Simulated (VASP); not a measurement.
Here is the system:

```xyz
5
Lattice="-2.0538 2.0538 6.8110 2.0538 -2.0538 6.8110 2.0538 2.0538 -6.8110" Properties=species:S:1:pos:R:3 pbc="T T T"
Ba     0.0000     0.0000     0.0000
Zn     0.0000     2.0538     3.4055
Zn     2.0538     0.0000     3.4055
As     0.0000     0.0000     8.6991
As     0.0000     0.0000     4.9228
```

Calculation: PBE GGA + U (Dudarev), VASP's PBE PAW potentials (set 64) (plane waves; VASP). Numerical set-up: 400 eV cut-off, 10×10×10 Γ-centred mesh, first-order Methfessel-Paxton smearing of 0.10 eV, potentials Ba_sv Zn As, U − J: Zn 5.00 eV.

Question: Give the stress tensor in GPa (positive for a compressed cell).

Answer: 
```
1.41  0.00  0.00
0.00  1.41  0.00
0.00  0.00  1.00
```
The pressure is its mean diagonal, 1.27 GPa.

The structure comes from a computed database's BaZn2As2 entry (I4/mmm); how it stands against other phases isn't given here. The cell was not relaxed at this level. The run is one of a series of settings (LDAU = .TRUE., LDAUJ = 0 0 0, LDAUL = -1 2 -1, LDAUTYPE = 2, LDAUU = 0 5.0 0, LMAXMIX = 2 against the base run), some of them coarse on purpose.
